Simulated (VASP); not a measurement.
Level of theory: PBE GGA, VASP's PBE PAW potentials (set 64) (plane waves; VASP).

VASP ran on this input.

KPOINTS:
```
Automatic mesh
0
Gamma
8 8 8
0 0 0
```

File POSCAR:
```
Li2O
1
    0.0000000000     2.2447540000     2.3275310000
    2.3520170000     0.0000000000     2.3275310000
    2.3520170000     2.2447540000     0.0000000000
Li O
2 1
Direct
  0.2500000000   0.2500000000   0.2500000000
  0.7500000000   0.7500000000   0.7500000000
 -0.0149530000   0.0149530000   0.0149530000
```

**INCAR**
```
! general
SYSTEM = Li2O
PREC   = Accurate
ENCUT  = 520   ! plane-wave cut-off (eV)
LREAL  = .FALSE.   ! projection in real space or not
LASPH  = .TRUE.   ! aspherical one-centre terms

! electronic loop
EDIFF  = 1E-6   ! SCF stop (eV)
NELM   = 100
ALGO   = Normal   ! blocked Davidson

! smearing
ISMEAR = 0   ! Gaussian
SIGMA  = 0.05   ! width (eV)

! functional
GGA    = PE   ! PBE

! ions
ISIF   = 2   ! forces and stress, cell fixed

! output
LWAVE  = .FALSE.
LCHARG = .FALSE.
```

POTCAR, in this order: Li_sv O (PBE.64 set). Program: vasp_std.

Output

OSZICAR:
```
       N       E                     dE             d eps       ncg     rms          rms(c)
DAV:   1     0.423892656249E+02    0.42389E+02   -0.63143E+03  1900   0.130E+03
DAV:   2    -0.109820289862E+02   -0.53371E+02   -0.51353E+02  2236   0.241E+02
DAV:   3    -0.160433553778E+02   -0.50613E+01   -0.50413E+01  3464   0.615E+01
DAV:   4    -0.161019547778E+02   -0.58599E-01   -0.58524E-01  2454   0.747E+00
DAV:   5    -0.161023337255E+02   -0.37895E-03   -0.37893E-03  2862   0.513E-01    0.750E+00
DAV:   6    -0.143499545337E+02    0.17524E+01   -0.97913E+00  1910   0.199E+01    0.288E+00
DAV:   7    -0.143177373528E+02    0.32217E-01   -0.23449E-01  2234   0.410E+00    0.148E+00
DAV:   8    -0.143173944986E+02    0.34285E-03   -0.59151E-02  2162   0.304E+00    0.358E-01
DAV:   9    -0.143162854902E+02    0.11090E-02   -0.74724E-03  2488   0.790E-01    0.108E-01
DAV:  10    -0.143167691095E+02   -0.48362E-03   -0.98567E-04  2072   0.261E-01    0.468E-02
DAV:  11    -0.143167548752E+02    0.14234E-04   -0.46142E-05  2612   0.874E-02    0.747E-03
DAV:  12    -0.143167567508E+02   -0.18756E-05   -0.44703E-06  2254   0.213E-02    0.133E-03
DAV:  13    -0.143167569207E+02   -0.16990E-06   -0.36315E-07  1650   0.676E-03
   1 F= -.14316757E+02 E0= -.14316757E+02  d E =-.188247E-27
```

OUTCAR:
```
------------------------ aborting loop because EDIFF is reached ----------------------------------------
  FORCE on cell =-STRESS in cart. coord.  units (eV):
  Direction    XX          YY          ZZ          XY          YZ          ZX
  --------------------------------------------------------------------------------------
  Total       -0.4315380      0.8989400     -0.0870883      0.0000000      0.0000000      0.0000000
  in kB      -28.1316318     58.6012128     -5.6772170      0.0000000      0.0000000      0.0000000
  external PRESSURE =       8.2641213 kB  Pullay stress =       0.0000000 kB
  volume of cell :       24.58
      direct lattice vectors                 reciprocal lattice vectors
     0.000000000  2.244754000  2.327531000    -0.212583497  0.222741557  0.214819910
     2.352017000  0.000000000  2.327531000     0.212583497 -0.222741557  0.214819910
     2.352017000  2.244754000  0.000000000     0.212583497  0.222741557 -0.214819910
 POSITION                                       TOTAL-FORCE (eV/Angst)
 -----------------------------------------------------------------------------------
      1.17601      1.12238      1.16377         0.184777      0.000000      0.000000
      3.52803      3.36713      3.49130         0.184777     -0.000000      0.000000
      0.07034      2.24475      2.32753        -0.369554      0.000000      0.000000
 -----------------------------------------------------------------------------------
    total drift:                                0.000266      0.000003      0.000024
  FREE ENERGIE OF THE ION-ELECTRON SYSTEM (eV)
  ---------------------------------------------------
  free  energy   TOTEN  =       -14.3167569207 eV

  energy  without entropy=      -14.3167569207  energy(sigma->0) =      -14.31675692
```
(Selected blocks of OUTCAR.)

The compound is Li2O in the antifluorite structure. The cell was not relaxed at this level, atoms are displaced from their ideal sites.
